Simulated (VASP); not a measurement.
Method: PBE0 hybrid, VASP's PBE PAW potentials (set 64) (plane waves; VASP 6.6.1).

The input files of a VASP run:

**INCAR**
```
SYSTEM = CsSnBr3
PREC = Accurate
ENCUT = 300
EDIFF = 1E-6
NELM = 100
ALGO = Normal
LREAL = .FALSE.
LASPH = .TRUE.
ISMEAR = 0
SIGMA = 0.01
GGA = PE
AEXX = 0.25
HFRCUT = -1
LHFCALC = .TRUE.
PRECFOCK = Fast
ISYM = 3
LMAXMIX = 4
LWAVE = .FALSE.
LCHARG = .FALSE.
ISIF = 2
```

**KPOINTS**
```
Automatic
0
Gamma
  3 3 3
0 0 0
```

### POSCAR
```
CsSnBr3
11.8228280
  0.5000000000   0.0000000000   0.0000000000
  0.0000000000   0.5000000000   0.0000000000
  0.0000000000   0.0000000000   0.5000000000
Cs Sn Br
1 1 3
Cartesian
  0.0000000000   0.0000000000   0.0000000000
  0.2500000000   0.2500000000   0.2500000000
  0.2500000000   0.0000000000   0.2500000000
  0.0000000000   0.2500000000   0.2500000000
  0.2500000000   0.2500000000   0.0000000000
```

POTCAR, in this order: Cs_sv Sn_d Br (PBE.64 set). Program: vasp_std.

What VASP printed:

**OSZICAR**
```
       N       E                     dE             d eps       ncg     rms          rms(c)
DAV:   1    -0.380171438186E+04   -0.38017E+04   -0.15262E+04   216   0.115E+03
DAV:   2    -0.411140087477E+04   -0.30969E+03   -0.30248E+03   254   0.285E+02
DAV:   3    -0.415326032705E+04   -0.41859E+02   -0.41640E+02   230   0.124E+02
DAV:   4    -0.415473443114E+04   -0.14741E+01   -0.14706E+01   264   0.284E+01
DAV:   5    -0.210894310043E+02    0.41336E+04   -0.15996E+01   248   0.349E+01    0.581E+00
DAV:   6    -0.205430134740E+02    0.54642E+00   -0.24441E+00   222   0.865E+00    0.299E+00
DAV:   7    -0.205624756457E+02   -0.19462E-01   -0.70572E-01   260   0.358E+00    0.195E+00
DAV:   8    -0.205803070426E+02   -0.17831E-01   -0.67332E-02   254   0.115E+00    0.121E+00
DAV:   9    -0.205780488154E+02    0.22582E-02   -0.65702E-03   238   0.470E-01    0.669E-01
DAV:  10    -0.205774726906E+02    0.57612E-03   -0.32563E-03   230   0.308E-01    0.349E-01
DAV:  11    -0.205777408212E+02   -0.26813E-03   -0.10530E-03   228   0.173E-01    0.188E-01
DAV:  12    -0.205779384087E+02   -0.19759E-03   -0.26232E-04   236   0.949E-02    0.110E-01
DAV:  13    -0.205780448941E+02   -0.10649E-03   -0.11601E-04   228   0.617E-02    0.685E-02
DAV:  14    -0.205781061461E+02   -0.61252E-04   -0.62664E-05   228   0.421E-02    0.438E-02
DAV:  15    -0.205781402050E+02   -0.34059E-04   -0.30447E-05   234   0.285E-02    0.286E-02
DAV:  16    -0.205781580623E+02   -0.17857E-04   -0.14306E-05   220   0.197E-02    0.189E-02
DAV:  17    -0.205781671484E+02   -0.90860E-05   -0.71265E-06   194   0.136E-02    0.127E-02
DAV:  18    -0.205781717111E+02   -0.45627E-05   -0.37193E-06   188   0.994E-03    0.861E-03
DAV:  19    -0.205781740102E+02   -0.22991E-05   -0.19024E-06   170   0.690E-03    0.591E-03
DAV:  20    -0.205781751614E+02   -0.11512E-05   -0.95758E-07   156   0.495E-03    0.407E-03
DAV:  21    -0.205781757491E+02   -0.58768E-06   -0.62115E-07   138   0.387E-03
   1 F= -.20578176E+02 E0= -.20578176E+02  d E =-.146452E-67
```

OUTCAR:
```
------------------------ aborting loop because EDIFF is reached ----------------------------------------
  FORCE on cell =-STRESS in cart. coord.  units (eV):
  Direction    XX          YY          ZZ          XY          YZ          ZX
  --------------------------------------------------------------------------------------
  Total       -1.3239549     -1.3239549     -1.3239549     -0.0000000      0.0000000     -0.0000000
  in kB      -10.2685623    -10.2685623    -10.2685623     -0.0000000      0.0000000     -0.0000000
  external PRESSURE =     -10.2685623 kB  Pullay stress =       0.0000000 kB
  volume of cell :      206.57
      direct lattice vectors                 reciprocal lattice vectors
     5.911414000  0.000000000  0.000000000     0.169164264  0.000000000  0.000000000
     0.000000000  5.911414000  0.000000000     0.000000000  0.169164264  0.000000000
     0.000000000  0.000000000  5.911414000     0.000000000  0.000000000  0.169164264
  FREE ENERGIE OF THE ION-ELECTRON SYSTEM (eV)
  ---------------------------------------------------
  free  energy   TOTEN  =       -20.5781757491 eV

  energy  without entropy=      -20.5781757491  energy(sigma->0) =      -20.57817575

  exchange ACFDT corr.  =         0.00000000  see jH, gK, PRB 81, 115126
```
(Selected blocks of OUTCAR.)

At this cut-off the stress carries a Pulay error, which pulls relaxed volumes low.

The structure comes from a computed database's CsSnBr3 entry; how it stands against other phases isn't given here. The cell was not relaxed at this level. The run is one of a series of settings (HFRCUT = -1, HFSCREEN removed against the base run), some of them coarse on purpose.
